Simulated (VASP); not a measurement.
OSZICAR of a VASP run on Pb (fcc):

File OSZICAR:
```
       N       E                     dE             d eps       ncg     rms          rms(c)
DAV:   1     0.157504723849E+03    0.15750E+03   -0.76275E+03  1848   0.163E+03
DAV:   2     0.443947151985E+02   -0.11311E+03   -0.11053E+03  1896   0.386E+02
DAV:   3     0.381979041943E+02   -0.61968E+01   -0.61052E+01  2248   0.120E+02
DAV:   4     0.380523713100E+02   -0.14553E+00   -0.14543E+00  2278   0.198E+01
DAV:   5     0.380465444054E+02   -0.58269E-02   -0.58266E-02  2338   0.377E+00    0.128E+00
DAV:   6     0.403578643718E+02    0.23113E+01   -0.64780E+00  1848   0.446E+01    0.503E-01
DAV:   7     0.402548726991E+02   -0.10299E+00   -0.52243E-01  2088   0.171E+01    0.385E-01
DAV:   8     0.401364624078E+02   -0.11841E+00   -0.95830E-02  1869   0.615E+00    0.136E-01
DAV:   9     0.401305254256E+02   -0.59370E-02   -0.15526E-02  2226   0.282E+00    0.853E-02
DAV:  10     0.401300849286E+02   -0.44050E-03   -0.92149E-04  2025   0.513E-01    0.701E-02
DAV:  11     0.401300752702E+02   -0.96584E-05   -0.13534E-03  2127   0.840E-01    0.189E-02
DAV:  12     0.401298101635E+02   -0.26511E-03   -0.23498E-04  2175   0.344E-01    0.271E-03
DAV:  13     0.401298092218E+02   -0.94173E-06   -0.58641E-06  1992   0.366E-02    0.177E-03
DAV:  14     0.401298089320E+02   -0.28978E-06   -0.24817E-06  1938   0.250E-02    0.112E-03
DAV:  15     0.401298087231E+02   -0.20892E-06   -0.42518E-07  1968   0.947E-03    0.330E-04
DAV:  16     0.401298087713E+02    0.48189E-07   -0.39283E-08  1302   0.188E-03
   1 F= 0.40129809E+02 E0= 0.40129827E+02  d E =-.533900E-04
```

Question: Which electronic solver shows in the log?

Answer: It is blocked Davidson (ALGO = Normal, or the opening steps of other solvers). The INCAR had ALGO = Normal.

Question: Can the final energy be trusted as converged?

Answer: Self-consistency was reached. It stopped with EDIFF = 1E-7, NELM = 100 (revTPSS meta-GGA, plane waves, VASP's PBE PAW potentials (set 64)).

The compound is Pb in the fcc structure. This cell is one point of a volume scan, at 0.94 of the reference volume.
